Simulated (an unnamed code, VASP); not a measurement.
# Cross-check of InP between VASP and the unnamed code, part 2 of 2

One calculation is typed for both programs; each brings its own data sets. How far apart do they land? The cell is generated by rule, not measured, and may not be a known phase. Of the first pair: The structure shown is the start of the unnamed-code relaxation below; VASP solves that cell, so the two are compared at the walk's first step.

VASP 6.6.1 and the unnamed code.

So far: The structure; the unnamed code: relaxation, r2SCAN; VASP: single point, r2SCAN, start cell, pair 1.

## (3) VASP: single point, r2SCAN, start cell, pair 1 (continued)

Level of this step: r2SCAN; plane waves and PAW (In_d, P); invented cell (VASP).

Numbers of over 12 decimals in the logs are rounded to 6 here.

OUTCAR, selected parts (step 3):

```text
ion  position               nearest neighbor table
   1  0.000  0.000  0.000-   6 2.50   6 2.50   6 2.50   4 2.65
   2  0.333  0.667  0.333-   4 2.50   4 2.50   4 2.50   5 2.65
   3  0.667  0.333  0.667-   5 2.50   5 2.50   5 2.50   6 2.65
   4  0.000  0.000  0.250-   2 2.50   2 2.50   2 2.50   1 2.65
   5  0.333  0.667  0.583-   3 2.50   3 2.50   3 2.50   2 2.65
   6  0.667  0.333  0.917-   1 2.50   1 2.50   1 2.50   3 2.65

  LATTYP: Found a hexagonal cell.
 ALAT       =     4.0520000000
 C/A-ratio  =     2.6163390918

 Subroutine GETGRP returns: Found  6 space group operations
 (whereof  6 operations were pure point group operations)

The static configuration has the point symmetry C_3v.

 Found     14 irreducible k-points:

   k-points           NKPTS =     14   k-points in BZ     NKDIM =     14   number of bands    NBANDS=     33

   dimension x,y,z NGX =    28 NGY =   28 NGZ =   80
   dimension x,y,z NGXF=    56 NGYF=   56 NGZF=  160

   ENCUT  =  440.0 eV  32.34 Ry    5.69 a.u.   6.93  6.93 18.13*2*pi/ulx,y,z

   NELECT =      54.0000    total number of electrons

 k-points in reciprocal lattice and weights: Automatic mesh
   0.00000000  0.00000000  0.00000000       0.014
   0.16666667 -0.00000000  0.00000000       0.083
   0.33333333  0.00000000  0.00000000       0.083
   0.50000000  0.00000000  0.00000000       0.042
   0.16666667  0.16666667  0.00000000       0.083
   0.33333333  0.16666667  0.00000000       0.167
   0.33333333  0.33333333  0.00000000       0.028
   0.00000000  0.00000000  0.50000000       0.014
   0.16666667 -0.00000000  0.50000000       0.083
[...]
0.33333333  0.16666667  0.50000000       0.167
   0.33333333  0.33333333  0.50000000       0.028

 average (electrostatic) potential at core
       1-101.2166       2-101.2166       3-101.2166       4 -85.7035       5 -85.7036
       6 -85.7035

 E-fermi :   5.6123

 k-point     1 :       0.0000    0.0000    0.0000
  band No.  band energies     occupation
    ...
     23       4.4684      2.00000
     24       4.4684      2.00000
     25       4.8436      2.00000
     26       5.1173      2.00000
     27       5.1173      2.00000
     28       6.1073      0.00000
     29       7.5082      0.00000
     30       7.5082      0.00000
     31       9.0646      0.00000
     32       9.7780      0.00000
    ...

 k-point     2 :       0.1667   -0.0000    0.0000
  band No.  band energies     occupation
    ...
     23       3.2873      2.00000
     24       3.8355      2.00000
     25       4.3311      2.00000
     26       4.6409      2.00000
     27       4.6520      2.00000
     28       7.0790      0.00000
     29       8.4198      0.00000
     30       8.6059      0.00000
     31       9.1462      0.00000
     32       9.5927      0.00000
    ...

 k-point     3 :       0.3333    0.0000    0.0000
  band No.  band energies     occupation
    ...
     23       2.3378      2.00000
     24       3.1061      2.00000
     25       3.8207      2.00000
     26       3.8970      2.00000
     27       3.9379      2.00000
     28       7.5881      0.00000
     29       7.5900      0.00000
     30       8.2780      0.00000
     31       8.3815      0.00000
     32       9.1363      0.00000
    ...

  Total        4.9947322      4.9947324     -3.6804069      0.0000000      0.0000000      0.0000000
  in kB       53.0871990     53.0872009    -39.1177116      0.0000000      0.0000000      0.0000000
  external PRESSURE =      22.3522294 kB  Pullay stress =       0.0000000 kB

  energy-cutoff  :      440.00
  volume of cell :      150.74
      direct lattice vectors                 reciprocal lattice vectors
     4.052000000  0.000000000  0.000000000     0.246791708  0.142485256  0.000000000
    -2.026000000  3.509135000  0.000000000     0.000000000  0.284970513  0.000000000
     0.000000000  0.000000000 10.601406000     0.000000000  0.000000000  0.094327111

 POSITION                                       TOTAL-FORCE (eV/Angst)
 -----------------------------------------------------------------------------------
      0.00000      0.00000      0.00000        -0.000000      0.000000      0.520473
     -0.00000      2.33942      3.53380         0.000000      0.000000      0.520473
      2.02600      1.16971      7.06760         0.000000      0.000000      0.520473
      0.00000      0.00000      2.65035        -0.000000     -0.000000     -0.520473
     -0.00000      2.33942      6.18415        -0.000000     -0.000000     -0.520473
      2.02600      1.16971      9.71796         0.000000     -0.000000     -0.520473
 -----------------------------------------------------------------------------------
    total drift:                                0.000001     -0.000003      0.000740

  FREE ENERGIE OF THE ION-ELECTRON SYSTEM (eV)
  ---------------------------------------------------
  free  energy   TOTEN  =       -96.6584152312 eV

  energy  without entropy=      -96.6584152312  energy(sigma->0) =      -96.65841523

 total charge
# of ion       s       p       d       tot
------------------------------------------
    1        0.820   0.809   9.905  11.534
    2        0.820   0.809   9.905  11.534
    3        0.820   0.809   9.905  11.534
    4        1.017   1.523   0.000   2.540
    5        1.017   1.523   0.000   2.540
    6        1.017   1.523   0.000   2.540
--------------------------------------------------
tot          5.510   6.996  29.716  42.221

[... 3 further parts left out ...]
```

The run ends at a pressure of 2.24 GPa, with forces up to 0.52 eV/Å.

## (4) Side by side

Known differences besides the potentials themselves: VASP keeps PBE cores, the unnamed code makes them for the functional; fixed occupations in the unnamed code, narrow Gaussian smearing in VASP; the cutoff is 500 eV in the unnamed code and 440 eV in VASP. Total energies have different zeros and are not compared.

Forces (eV/Å; atoms numbered as in POSCAR):

```
atom       unnamed x, y, z          VASP x, y, z
 In1   0.000, 0.000, 0.530   0.000, 0.000, 0.520
 In2   0.000, 0.000, 0.530   0.000, 0.000, 0.520
 In3   0.000, 0.000, 0.530   0.000, 0.000, 0.520
  P4  0.000, 0.000, -0.530  0.000, 0.000, -0.520
  P5  0.000, 0.000, -0.530  0.000, 0.000, -0.520
  P6  0.000, 0.000, -0.530  0.000, 0.000, -0.520
```

The forces differ by 5.4 meV/Å r.m.s., which is 1.8 % of the r.m.s. force of 0.300 eV/Å (both taken over all components).

## (5) the unnamed code: relaxation, r2SCAN

This run makes the geometry at which the two programs are then compared. The cell compared in this pair holds 148.04 Å³, against 150.74 Å³ for the pair before.

The structure compared here is the end of the unnamed-code relaxation.

This is the run of step 2 again, met here at its other cell.

## (6) VASP: single point, r2SCAN, cell relaxed in part, pair 2

The same cell, functional and mesh now go to VASP, with its own data sets.

INCAR reads:

```
SYSTEM = InP
PREC = Accurate
ENCUT = 550
EDIFF = 1E-06
NELM = 120
ISMEAR = 0
SIGMA = 0.01
LREAL = .FALSE.
ALGO = Normal
METAGGA = R2SCAN
LASPH = .TRUE.
NBANDS = 33
LORBIT = 11
LWAVE = .FALSE.
LCHARG = .FALSE.
ISIF = 2
GGA_COMPAT = .FALSE.
EFERMI = MIDGAP
LMIXTAU = .TRUE.
KPAR = 2
```

POSCAR reads:

```
InP
1.0
    4.0520000000      0.0000000000      0.0000000000
   -2.0260000000      3.5091349361      0.0000000000
    0.0000000000      0.0000000000     10.4113239697
In P
3 3
Direct
    0.0000000000      0.0000000000      0.0027839760
    0.3333333333      0.6666666667      0.3361173093
    0.6666666667      0.3333333333      0.6694506426
    0.0000000000      0.0000000000      0.2472160240
    0.3333333333      0.6666666667      0.5805493574
    0.6666666667      0.3333333333      0.9138826907
```

KPOINTS reads:

```
Automatic mesh
0
Gamma
6 6 2
0 0 0
```

The projector-augmented-wave data sets are In_d and P (PBE family, release 64).

Launch:

```console
> mpirun -np 2 vasp_std
```

The program printed:

```text
[banner, memory and clock lines left out]
running    2 mpi-ranks, on    1 nodes
[...]
[... a notice as in an earlier step ...]

 LDA part: xc-table for (None), standard interpolation
 POSCAR, INCAR and KPOINTS ok, starting setup
[...]
entering main loop
       N       E                     dE             d eps       ncg     rms          rms(c)
DAV:   1     0.435711729488E+03    0.43571E+03   -0.26163E+04   924   0.201E+03
DAV:   2    -0.449134033412E+02   -0.48063E+03   -0.47260E+03   924   0.478E+02
DAV:   3    -0.104434960812E+03   -0.59522E+02   -0.58129E+02  1118   0.185E+02
DAV:   4    -0.107408763666E+03   -0.29738E+01   -0.29643E+01  1135   0.414E+01
[...]
DAV:  24    -0.967468089786E+02    0.31346E-05   -0.96923E-06  1162   0.250E-02    0.163E-02
DAV:  25    -0.967468068029E+02    0.21757E-05   -0.30700E-06   716   0.133E-02    0.107E-02
DAV:  26    -0.967468076775E+02   -0.87464E-06   -0.14888E-06   553   0.836E-03
   1 F= -.96746808E+02 E0= -.96746808E+02  d E =0.000000E+00
```

OUTCAR, selected parts (step 6):

```text
  Total        4.3328947      4.3328947     -0.1401539      0.0000000     -0.0000000      0.0000000
  in kB       46.8935655     46.8935655     -1.5168416      0.0000000     -0.0000000      0.0000000
  external PRESSURE =      30.7567631 kB  Pullay stress =       0.0000000 kB

 POSITION                                       TOTAL-FORCE (eV/Angst)
 -----------------------------------------------------------------------------------
      0.00000      0.00000      0.02898         0.000000      0.000000     -0.003150
     -0.00000      2.33942      3.49943         0.000000      0.000000     -0.003150
      2.02600      1.16971      6.96987         0.000000      0.000000     -0.003150
      0.00000      0.00000      2.57385        -0.000000     -0.000000      0.003150
     -0.00000      2.33942      6.04429        -0.000000     -0.000000      0.003150
      2.02600      1.16971      9.51473         0.000000     -0.000000      0.003150
 -----------------------------------------------------------------------------------
    total drift:                               -0.000000     -0.000000      0.000394

  FREE ENERGIE OF THE ION-ELECTRON SYSTEM (eV)
  ---------------------------------------------------
  free  energy   TOTEN  =       -96.7468076775 eV

  energy  without entropy=      -96.7468076775  energy(sigma->0) =      -96.74680768

[... 1 part as in an earlier step ...]

[... 2 further parts left out ...]
[key lines of the parts left out:]
E-fermi :   5.9010
```

The run ends at a pressure of 3.08 GPa, with forces up to 0.0032 eV/Å.

## (7) Comparison

What differs besides the data sets and the points named for the pairs above, as far as they apply: the cutoff is 500 eV in the unnamed code and 550 eV in VASP; the unnamed code's pressure holds a Pulay correction, VASP's none. Total energies have different zeros and are not compared.

The two programs side by side:

| quantity | unnamed code | VASP | difference |
| --- | --- | --- | --- |
| pressure (GPa) | 3.20 | 3.08 | +0.12 |
| gap on the k mesh (eV) | 1.073 | 1.076 | -0.002 |

The largest component of a force difference here is 4 meV/Å. A gap on the mesh is an upper bound, since the band edges may lie between its points.

## (8) Summary of results

```yaml
r_m_s_force_difference_single_point_r2scan_start_cell_pair_1: 1.8 % of the r.m.s. force
difference_in_gap_on_the_k_mesh_single_point_r2scan_cell_relaxed_in_part_pair_2: -0.0025 eV
```

In words: The r.m.s. force difference is 1.8 % of the r.m.s. force (single point, r2SCAN, start cell, pair 1), within the 3 % picked in this series as the mark of a large difference. Such differences can come from data sets, numerical settings and the points named under the comparisons, not from the functional's error against experiment.

[Lines on the potential files, build, host, timing and source positions are cut from VASP's logs without a mark.]

[Logs are printed without paths, hosts, clocks, repeated set-up lines and the standing remarks that a program may print on its own settings, such as how far it seeks lower states.]

[Hosts, paths, dates, database ids (printed as entryN), source tags and the programs' standing remarks are cut or masked in the printed files.]

[VASP runs that did not converge can be left out without a line of their own.]
